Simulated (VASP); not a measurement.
# LuAlN2 (alpha-NaFeO2 type (invented)) (C2/m) in VASP: single point with PBE

Aim: the single point of LuAlN2 (alpha-NaFeO2 type (invented)) with PBE.

All numbers are computed with VASP 6.6.1; they aren't measurements. Logs are shortened: lines on timing, memory, paths and dates and some standing lists are left out, and cuts for length are marked.

## (1) The cell of the first run

Symmetry: C2/m, No. 12, monoclinic system. The conventional cell has a = 5.481 Å, b = 3.180 Å, c = 5.405 Å, α = 90.00°, β = 109.76°, γ = 90.00°. Within 2.8 Å of Al (site symmetry 2/m) lie 6 N at 2.14 to 2.15 Å. Within 3.1 Å of Lu (site symmetry 2/m) lie 6 N at 2.31 to 2.32 Å. Within 2.8 Å of N (site symmetry m) lie 3 Al at 2.14 to 2.15 Å and 3 Lu at 2.31 to 2.32 Å.

## (2) Single point, PBE (strain xx of +0.005, then relaxed in part)

File INCAR:

```
SYSTEM = LuAlN2
PREC     = Accurate       ! precision mode
ENCUT    = 520            ! plane-wave cutoff, eV
EDIFF    = 1E-7           ! SCF threshold, eV
ISMEAR   = 0              ! smearing method
SIGMA    = 0.01           ! smearing width, eV
LREAL    = .FALSE.        ! projectors in reciprocal space
LASPH    = .TRUE.         ! aspherical terms in the spheres
NELM     = 80             ! most SCF steps
ALGO     = Normal         ! electronic algorithm
ISIF     = 2              ! what is computed and relaxed
LWAVE    = .FALSE.        ! write WAVECAR
LCHARG   = .FALSE.        ! write CHGCAR
GGA      = PE             ! functional
NBANDS   = 27             ! bands
```

File KPOINTS:

```
Automatic mesh
0
G
  9 9 9
  0 0 0
```

File POSCAR:

```
LuAlN2
1.0
    1.5901489196      0.9135055500      5.0867876139
   -1.5901489196      0.9135055500      5.0867876139
    0.0000000000     -1.8270105897      5.0867877055
Al Lu N
1 1 2
Direct
    1.0000000000      0.0000000000      0.0000000000
    0.5000000000      0.5000000000      0.5000000000
    0.2587652099      0.2587652099      0.2606646896
    0.7412347901      0.7412347901      0.7393353104
```

Potentials or basis: VASP PAW PBE potentials, release 64 (Al, Lu, N).

On the command line:

```sh
> cat potpaw_PBE.64/Al/POTCAR potpaw_PBE.64/Lu/POTCAR potpaw_PBE.64/N/POTCAR > POTCAR
> mpirun -np 1 vasp_std > vasp.out
```

OUTCAR:

```text
SYSTEM = LuAlN2
   PREC = Accurate
   ENCUT = 520
   EDIFF = 1E-7
   ISMEAR = 0
   LREAL = .FALSE.
   LASPH = .TRUE.
   NELM = 80
   ISIF = 2
   GGA = PE

 ion  position               nearest neighbor table
   1  0.000  0.000  0.000-   4 2.14   3 2.14   4 2.15   4 2.15   3 2.15   3 2.15   2 3.13   2 3.13
                             2 3.14   2 3.14   2 3.14   2 3.14
   2  0.500  0.500  0.500-   3 2.31   4 2.31   3 2.32   3 2.32   4 2.32   4 2.32   1 3.13   1 3.13
                             1 3.14   1 3.14   1 3.14   1 3.14
   3  0.259  0.259  0.261-   1 2.14   1 2.15   1 2.15   2 2.31   2 2.32   2 2.32
   4  0.741  0.741  0.739-   1 2.14   1 2.15   1 2.15   2 2.31   2 2.32   2 2.32

  LATTYP: Found a base centered monoclinic cell.
 ALAT       =     5.4810322794
 B/A-ratio  =     0.5802370205
 C/A-ratio  =     0.9861171703
 COS(beta)  =    -0.3380260920

  Lattice vectors:

 A1 = (   1.5901489196,   2.7405161397,  -0.0000000916)
 A2 = (  -1.5901489196,   2.7405161397,  -0.0000000916)
 A3 = (   0.0000000000,  -1.8270105897,   5.0867877055)

Analysis of symmetry for initial positions (statically):
=====================================================================
 Subroutine PRICEL returns:
 Original cell was already a primitive cell.

 Routine SETGRP: Setting up the symmetry group for a
 base centered monoclinic supercell.

 Subroutine GETGRP returns: Found  4 space group operations
 (whereof  4 operations were pure point group operations)
 out of a pool of  4 trial point group operations.

The static configuration has the point symmetry C_2h.

Analysis of symmetry for dynamics (positions and initial velocities):
=====================================================================
 Subroutine PRICEL returns:
 Original cell was already a primitive cell.

 Routine SETGRP: Setting up the symmetry group for a
 base centered monoclinic supercell.

 Subroutine GETGRP returns: Found  4 space group operations
 (whereof  4 operations were pure point group operations)
 out of a pool of  4 trial point group operations.

The dynamic configuration has the point symmetry C_2h.

 Subroutine INISYM returns: Found  4 space group operations
 (whereof  4 operations are pure point group operations),
 and found     1 'primitive' translations

----------------------------------------------------------------------------------------

                                     Primitive cell

  volume of cell :      44.3347

  direct lattice vectors                    reciprocal lattice vectors
     1.590148920  0.913505550  5.086787614     0.314435959  0.182447386  0.065529235
    -1.590148920  0.913505550  5.086787614    -0.314435959  0.182447386  0.065529235
     0.000000000 -1.827010590  5.086787705     0.000000000 -0.364894765  0.065529253

  length of vectors
     5.407261248  5.407261248  5.404940042     0.369392882  0.369392882  0.370732077

  position of ions in fractional coordinates (direct lattice)
     0.000000000  0.000000000  0.000000000
     0.500000000  0.500000000  0.500000000
     0.258765210  0.258765210  0.260664690
     0.741234790  0.741234790  0.739335310

  ion indices of the primitive-cell ions
   primitive index   ion index
                 1           1
                 2           2
                 3           3
                 4           4

----------------------------------------------------------------------------------------

 KPOINTS: Automatic mesh

Automatic generation of k-mesh.
 Grid dimensions read from file:
 generate k-points for:    9    9    9

 Generating k-lattice:

  Cartesian coordinates                     Fractional coordinates (reciprocal lattice)
     0.034937329  0.020271932  0.007281026     0.111111111  0.000000000 -0.000000000
    -0.034937329  0.020271932  0.007281026     0.000000000  0.111111111 -0.000000000
     0.000000000 -0.040543863  0.007281028     0.000000000  0.000000000  0.111111111

  Length of vectors
     0.041043654  0.041043654  0.041192453

  Shift w.r.t. Gamma in fractional coordinates (k-lattice)
     0.000000000  0.000000000  0.000000000

 Subroutine IBZKPT returns following result:
 ===========================================

 Found    205 irreducible k-points:

 Following reciprocal coordinates:
            Coordinates               Weight
  0.000000  0.000000  0.000000      1.000000
  0.111111  0.000000 -0.000000      4.000000
  0.222222  0.000000 -0.000000      4.000000
  0.333333  0.000000 -0.000000      4.000000
  0.444444  0.000000 -0.000000      4.000000
  0.111111  0.111111 -0.000000      2.000000
[... 16 lines left out ...]
 -0.333333  0.333333  0.000000      2.000000
  0.444444  0.444444 -0.000000      2.000000
 [... further k-points ...]
   k-points           NKPTS =    205   k-points in BZ     NKDIM =    205   number of bands    NBANDS=     27
   number of dos      NEDOS =    301   number of ions     NIONS =      4
   total plane-waves  NPLWV =  64000
   dimension x,y,z NGX =    40 NGY =   40 NGZ =   40
   dimension x,y,z NGXF=    80 NGYF=   80 NGZF=   80
   ions per type =               1   1   2
   NGX,Y,Z   is equivalent  to a cutoff of  12.30, 12.30, 12.30 a.u.
   NGXF,Y,Z  is equivalent  to a cutoff of  24.60, 24.60, 24.61 a.u.
 SYSTEM =  LuAlN2
   PREC   = accura    normal or accurate (medium, high low for compatibility)
   ISTART =      0    job   : 0-new  1-cont  2-samecut
   ICHARG =      2    charge: 1-file 2-atom 10-const
   ISPIN  =      1    spin polarized calculation?
   LNONCOLLINEAR =      F non collinear calculations
   LSORBIT =      F    spin-orbit coupling
   LASPH  =      T    aspherical Exc in radial PAW
   ENCUT  =  520.0 eV  38.22 Ry    6.18 a.u.  10.05 10.05 10.05*2*pi/ulx,y,z
   NELM   =     80;   NELMIN=  2; NELMDL= -5     # of ELM steps
   EDIFF  = 0.1E-06   stopping-criterion for ELM
   LREAL  =      F    real-space projection
   EDIFFG = 0.1E-05   stopping-criterion for IOM
   NSW    =      0    number of steps for IOM
   IBRION =     -1    ionic relax: 0-MD 1-quasi-New 2-CG
   NFREE  =      0    steps in history (QN), initial steepest desc. (CG)
   ISIF   =      2    stress and relaxation
   ISYM   =      2    0-nonsym 1-usesym 2-fastsym
   POTIM  = 0.5000    time-step for ionic-motion
   TEBEG  =    0.0;   TEEND  =   0.0 temperature during run
   PSTRESS=    0.0 pullay stress
   NELECT =      38.0000    total number of electrons
   NUPDOWN=      -1.0000    fix difference up-down
   EMIN   =  10.00;   EMAX   =-10.00  energy-range for DOS
   EFERMI =   0.00;   METHOD = LEGACY
   ISMEAR =     0;   SIGMA  =   0.01  broadening in eV -4-tet -1-fermi 0-gaus
   EFERMI_NEDOS =   21; number of points for ismear=-14 and -15
   IALGO  =     38    algorithm
   IMIX   =      4    mixing-type and parameters
     AMIX     =   0.40;   BMIX     =  1.00
     AMIX_MAG =   1.60;   BMIX_MAG =  1.00
  volume/ion in A,a.u.               =      11.08        74.80
  Fermi-wavevector in a.u.,A,eV,Ry     =   1.555087  2.938689 32.902922  2.418297
  Thomas-Fermi vector in A             =   2.659079
   LORBIT       =      0    0 simple, 1 ext, 2 COOP (PROOUT), +10 PAW based schemes
   GGA     = PE    functional components
   LHFCALC =     F    Hartree Fock is set to
   AEXX    =    0.0000 exact exchange contribution
   IVDW    =     0    specifies the selected vdW correction
   LEPSILON=     F    determine dielectric tensor
   LRPA    =     F    only Hartree local field effects (RPA)
 non-spin polarized calculation
 Gauss-broadening in eV      SIGMA  =   0.01
  energy-cutoff  :      520.00
  volume of cell :       44.33
 maximum number of plane-waves:      1207
   NGX = 21   NGY = 21   NGZ = 21

 number of electron      38.0000007 magnetization

 Free energy of the ion-electron system (eV)
  ---------------------------------------------------
  ext. energy  EPLUGINS =         0.00000000
  ---------------------------------------------------
  free energy    TOTEN  =       -30.15557671 eV

  energy without entropy =      -30.15557671  energy(sigma->0) =      -30.15557671

 E-fermi :   6.2713     XC(G=0): -12.3379

 val. band max:        6.1713899573   @ k =   0.0000   0.0000   0.0000
 cond. band min:       6.9519398385   @ k =  -0.1111   0.4444   0.4444
 fundamental gap:      0.7805498812
 Fermi energy:         6.2712576675

 k-point     1 :       0.0000    0.0000    0.0000
  band No.  band energies     occupation
      1     -48.6345      2.00000
      2     -19.6531      2.00000
      3     -19.0265      2.00000
      4     -19.0249      2.00000
      5      -9.5183      2.00000
      6      -6.5996      2.00000
[... 19 lines left out ...]
     26      13.7941      0.00000
     27      16.1573      0.00000

 k-point     2 :       0.1111    0.0000   -0.0000
  band No.  band energies     occupation
      1     -48.6267      2.00000
      2     -19.6219      2.00000
      3     -19.1603      2.00000
      4     -19.0516      2.00000
      5      -9.3058      2.00000
      6      -6.6539      2.00000
[... 19 lines left out ...]
     26      13.8608      0.00000
     27      15.6873      0.00000

 k-point     3 :       0.2222    0.0000   -0.0000
  band No.  band energies     occupation
      1     -48.6069      2.00000
      2     -19.5444      2.00000
      3     -19.4802      2.00000
      4     -19.1175      2.00000
      5      -8.7579      2.00000
      6      -6.7568      2.00000
[... 19 lines left out ...]
     26      14.0430      0.00000
     27      16.0563      0.00000

 k-point     4 :       0.3333    0.0000   -0.0000
  band No.  band energies     occupation
      1     -48.5843      2.00000
      2     -19.8260      2.00000
      3     -19.4463      2.00000
      4     -19.1912      2.00000
      5      -8.1383      2.00000
      6      -6.7645      2.00000
[... 19 lines left out ...]
     26      14.7285      0.00000
     27      16.3173      0.00000
[... 516 lines left out ...]
      4     -19.3575      2.00000
      5      -7.2217      2.00000
      6      -6.9584      2.00000
[... 19 lines left out ...]
     26      16.5015      0.00000
     27      17.2012      0.00000

 k-point    23 :      -0.3333    0.3333    0.0000
  band No.  band energies     occupation
      1     -48.5584      2.00000
      2     -19.7545      2.00000
      3     -19.7441      2.00000
      4     -19.3417      2.00000
      5      -7.0243      2.00000
      6      -7.0217      2.00000
[... 19 lines left out ...]
     26      16.3196      0.00000
     27      17.7124      0.00000

 k-point    24 :       0.4444    0.4444   -0.0000
  band No.  band energies     occupation
      1     -48.5680      2.00000
      2     -20.0435      2.00000
      3     -19.3841      2.00000
      4     -19.2475      2.00000
      5      -7.3346      2.00000
      6      -7.0956      2.00000
[... 19 lines left out ...]
     26      16.1305      0.00000
     27      17.1564      0.00000

 [... further k-points ...]
[... 5 lines left out ...]
  --------------------------------------------------------------------------------------
  -------------------------------------------------------------------------------------
  Total       -0.3285733      0.0038874      0.0774063      0.0000000      0.0878913      0.0000000
  in kB      -11.8740564      0.1404826      2.7973263      0.0000000      3.1762371      0.0000000
  external PRESSURE =      -2.9787492 kB  Pullay stress =       0.0000000 kB

 VOLUME and BASIS-vectors are now :
 -----------------------------------------------------------------------------
  energy-cutoff  :      520.00
  volume of cell :       44.33
      direct lattice vectors                 reciprocal lattice vectors
     1.590148920  0.913505550  5.086787614     0.314435959  0.182447386  0.065529235
    -1.590148920  0.913505550  5.086787614    -0.314435959  0.182447386  0.065529235
     0.000000000 -1.827010590  5.086787705     0.000000000 -0.364894765  0.065529253

 POSITION                                       TOTAL-FORCE (eV/Angst)
 -----------------------------------------------------------------------------------
      0.00000      0.00000      0.00000         0.000000      0.000000     -0.000000
      0.00000      0.00000      7.63018         0.000000      0.000000     -0.000000
      0.00000     -0.00347      3.95851         0.000000      0.000005      0.070933
      0.00000      0.00347     11.30185         0.000000     -0.000005     -0.070933
 -----------------------------------------------------------------------------------
    total drift:                                0.000000      0.000000      0.000000

  FREE ENERGIE OF THE ION-ELECTRON SYSTEM (eV)
  ---------------------------------------------------
  free  energy   TOTEN  =       -30.1555767147 eV

  energy  without entropy=      -30.1555767147  energy(sigma->0) =      -30.15557671
```

It took 8 min on 1 thread of Intel Xeon Platinum 8375C at 2.90GHz (Ice Lake), shared host; peak memory 0.44 GiB.

Results:

| Quantity | Value |
| --- | --- |
| Free energy | -30.1556 eV |
| Pressure | -0.3 GPa |
| Largest force | 0.071 eV/Å |
| Band gap on the k mesh | 0.78 eV, indirect (least direct gap 2.25 eV) |

Forces in eV/Å, atoms in the order of the input:
```
Al   0.000  0.000  0.000
Lu   0.000  0.000  0.000
N    0.000  0.000  0.071
N    0.000  0.000 -0.071
```

Levels at points of the mesh, in eV from the valence-band top:
```tsv
k point	band 16	band 17	band 18	band 19	band 20	band 21	band 22	band 23
(0.00, 0.00, 0.00)	-2.49	-0.52	-0.51	0.00	2.71	4.25	4.28	4.34
```

Caveat: the cell differs from its parent crystal (strain xx of +0.005, then relaxed in part); spin-orbit coupling is left out, which moves the levels of the heavy elements. A k mesh can miss the band edges.
